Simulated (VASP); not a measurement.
Level of theory: PBE GGA with D4 dispersion, VASP's PBE PAW potentials (set 64) (plane waves; VASP 6.6.1).

The input files of a VASP run:

### INCAR
```
ALGO = Normal
EDIFF = 1E-7
ENCUT = 520
GGA = PE
ICHARG = 11
ISMEAR = 0
IVDW = 13
LASPH = .TRUE.
LCHARG = .FALSE.
LMAXMIX = 6
LORBIT = 11
LREAL = .FALSE.
LWAVE = .FALSE.
NELM = 100
PREC = Accurate
SIGMA = 0.05
SYSTEM = HfS2
```

**POSCAR**
```
HfS2
3.612060
  0.5000000901  -0.8660255010   0.0000000000
  0.5000000901   0.8660255010   0.0000000000
  0.0000000000   0.0000000000   1.6115068918
Hf S
1 2
direct
  0.0000000000   0.0000000000   1.0000000000
  0.3333330000   0.6666670000   0.2489216306
  0.6666670000   0.3333330000   0.7510783694
```

### KPOINTS
```
k-points along high-symmetry lines
10
Line-mode
Reciprocal
  0.000000   0.000000   0.000000 ! GAMMA
  0.500000   0.000000   0.000000 ! M

  0.500000   0.000000   0.000000 ! M
  0.333333   0.333333   0.000000 ! K

  0.333333   0.333333   0.000000 ! K
  0.000000   0.000000   0.000000 ! GAMMA

  0.000000   0.000000   0.000000 ! GAMMA
  0.000000   0.000000   0.500000 ! A

  0.000000   0.000000   0.500000 ! A
  0.500000   0.000000   0.500000 ! L

  0.500000   0.000000   0.500000 ! L
  0.333333   0.333333   0.500000 ! H

  0.333333   0.333333   0.500000 ! H
  0.000000   0.000000   0.500000 ! A

  0.500000   0.000000   0.500000 ! L
  0.500000   0.000000   0.000000 ! M

  0.333333   0.333333   0.500000 ! H
  0.333333   0.333333   0.000000 ! K
```

POTCAR, in this order: Hf_pv S (PBE.64 set). Program: vasp_std. Read from the step before: CHGCAR.

The run wrote:

**OSZICAR**
```
       N       E                     dE             d eps       ncg     rms          rms(c)
DAV:   1     0.908802477432E+02    0.90880E+02   -0.11233E+04  2724   0.130E+03
DAV:   2    -0.167690938850E+02   -0.10765E+03   -0.10556E+03  3547   0.257E+02
DAV:   3    -0.221755846832E+02   -0.54065E+01   -0.52923E+01  3689   0.494E+01
DAV:   4    -0.222541588850E+02   -0.78574E-01   -0.78546E-01  3551   0.689E+00
DAV:   5    -0.222560194187E+02   -0.18605E-02   -0.18602E-02  3862   0.944E-01
DAV:   6    -0.222560810509E+02   -0.61632E-04   -0.61630E-04  3693   0.168E-01
DAV:   7    -0.222560830076E+02   -0.19567E-05   -0.19565E-05  3853   0.258E-02
DAV:   8    -0.222560831095E+02   -0.10197E-06   -0.10197E-06  3350   0.515E-03
DAV:   9    -0.222560831127E+02   -0.31469E-08   -0.31674E-08  3198   0.967E-04
   1 F= -.23084698E+02 E0= -.23084698E+02  d E =-.301201E-13
```

File OUTCAR:
```
 val. band max:        3.5356881301   @ k =   0.0370   0.0370   0.0000

 cond. band min:       4.4885055056   @ k =   0.5000   0.0000   0.5000



 k-point     1 :       0.0000    0.0000    0.0000
  band No.  band energies     occupation
      1     -27.2646      2.00000
      2     -27.1482      2.00000
      3     -27.1482      2.00000
      4      -9.6978      2.00000
      5      -7.9271      2.00000
      6      -1.4038      2.00000
      7       0.6962      2.00000
      8       0.6962      2.00000
      9       3.4004      2.00000
     10       3.4004      2.00000
     11       3.5287      2.00000
     12       5.4553      0.00000
     13       5.4553      0.00000
     14       6.0337      0.00000
     15       8.8351      0.00000

 k-point     2 :       0.0556    0.0000    0.0000
  band No.  band energies     occupation
      1     -27.2634      2.00000
      2     -27.1544      2.00000
      3     -27.1496      2.00000
      4      -9.6608      2.00000
      5      -7.9333      2.00000
      6      -1.3576      2.00000
      7       0.6496      2.00000
      8       0.7159      2.00000
      9       3.1404      2.00000
     10       3.2992      2.00000
     11       3.5351      2.00000
     12       5.4839      0.00000
     13       5.5740      0.00000
     14       6.0867      0.00000
     15       8.6247      0.00000

 k-point     3 :       0.1111    0.0000    0.0000
  band No.  band energies     occupation
      1     -27.2600      2.00000
      2     -27.1723      2.00000
      3     -27.1536      2.00000
      4      -9.5524      2.00000
      5      -7.9512      2.00000
      6      -1.2220      2.00000
      7       0.5330      2.00000
      8       0.7709      2.00000
      9       2.5303      2.00000
     10       3.0597      2.00000
     11       3.5155      2.00000
     12       5.4494      0.00000
     13       5.8607      0.00000
     14       6.2575      0.00000
     15       8.4786      0.00000

...
```

The density is held fixed in this step, so its total energy and stress have no physical meaning. Unless said otherwise, spin-orbit coupling is left out, though it shifts the bands of the heavy elements here.

The compound is HfS2 in the 1T layered structure. It was relaxed first.
